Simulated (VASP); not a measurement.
```
Sn
1.0
    0.00000     3.24450     3.24450
    3.24450     0.00000     3.24450
    3.24450     3.24450     0.00000
Sn
2
Direct
  0.00000   0.00000   0.00000
  0.25000   0.25000   0.25000
```

These are r2SCAN+rVV10, VASP's PBE PAW potentials (set 64) (plane waves; VASP) values and carry that method's errors. Settings: 520 eV cut-off, 6×6×6 Γ-centred mesh, Gaussian smearing of 0.050 eV, potentials Sn_d.

Energy and stress use the plane-wave basis of the starting cell.

### Question
The ions, cell shape and volume are relaxed. Which structure does the run end with?

### Answer

```
Sn
1.0
    0.00000     3.26836     3.26836
    3.26836     0.00000     3.26836
    3.26836     3.26836     0.00000
Sn
2
Direct
  0.00000   0.00000   0.00000
  0.25000   0.25000   0.25000
```
Space group Fd-3m (227), at a tolerance of 0.03 Å.

### Question
How do energy and volume change from the first to the last step?

### Answer
The energy (σ→0) changes by -2.4 meV/atom and the volume by +2.2 %, in 3 ionic steps.

```csv
step,E(σ→0) (eV),max force (eV/Å),pressure (GPa),volume (Å³)
1,-48.6429,0.000,1.05,68.31
2,-48.6466,0.000,-0.44,70.54
3,-48.6476,0.000,0.00,69.83
```

The solid is elemental Sn in the diamond structure, grey tin, stable below 13 °C. This run relaxes it. Symmetry was kept, so distortions that lower it aren't found.
